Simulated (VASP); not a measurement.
Here is the system:

```
CELL_PARAMETERS angstrom
      0.00000     3.00571     3.00571
      3.00571     0.00000     3.00571
      3.00571     3.00571     0.00000
ATOMIC_POSITIONS crystal
  Cd 0.00000 0.00000 0.00000
  Se 0.25000 0.25000 0.25000
```

Calculation: LDA (Ceperley-Alder, Perdew-Zunger), VASP's LDA PAW potentials (set 64) (plane waves; VASP). Settings: 480 eV cut-off, 10×10×10 Γ-centred mesh, Gaussian smearing of 0.050 eV, potentials Cd Se.

Each row applies one change to this cell, which was relaxed at other settings and keeps the small stress of the first row; at a fixed cut-off the stress holds a Pulay part, so it need not integrate to ΔE exactly. Stress is in GPa, positive when the cell is compressed; gaps are those on the k-mesh, and 0.00 means metallic.

```tsv
change	ΔE (meV/atom)	σxx	σyy	σzz	largest shear component, with its sign (GPa)	gap (eV)
none	0.0	0.35	0.35	0.35	0.00	0.44
isotropic strain of +0.5 %	0.1	-0.51	-0.51	-0.51	0.00	0.40
isotropic strain of -0.5 %	2.1	1.28	1.28	1.28	0.00	0.47
isotropic strain of +1.0 %	2.4	-1.31	-1.31	-1.31	0.00	0.37
isotropic strain of -1.0 %	6.7	2.28	2.28	2.28	0.00	0.50
isotropic strain of +1.5 %	6.7	-2.04	-2.04	-2.04	0.00	0.34
isotropic strain of -1.5 %	13.7	3.35	3.35	3.35	0.00	0.53
isotropic strain of +2.0 %	…	…	…	…	…	…
isotropic strain of -2.0 %	23.4	4.51	4.51	4.51	0.00	0.56
isotropic strain of +2.5 %	…	…	…	…	…	…
isotropic strain of -2.5 %	36.0	5.75	5.75	5.75	0.00	0.59
isotropic strain of +3.0 %	30.6	-3.94	-3.94	-3.94	0.00	0.25
isotropic strain of -3.0 %	51.5	7.08	7.08	7.08	0.00	0.62
```

### Question
What belongs in the gaps?

### Answer

- isotropic strain of +2.5 %, ΔE (meV/atom): 20.9
- isotropic strain of +2.5 %, σxx: -3.36
- isotropic strain of +2.5 %, σyy: -3.36
- isotropic strain of +2.5 %, σzz: -3.36
- isotropic strain of +2.5 %, largest shear component, with its sign (GPa): 0.00
- isotropic strain of +2.5 %, gap (eV): 0.28
- isotropic strain of +2.0 %, ΔE (meV/atom): 12.9
- isotropic strain of +2.0 %, σxx: -2.73
- isotropic strain of +2.0 %, σyy: -2.73
- isotropic strain of +2.0 %, σzz: -2.73
- isotropic strain of +2.0 %, largest shear component, with its sign (GPa): 0.00
- isotropic strain of +2.0 %, gap (eV): 0.31

Failed runs are left out, and for metals the shear rows, which the mesh's noise covers.

The compound is CdSe in the zinc blende structure, whereas wurtzite is the usual form.
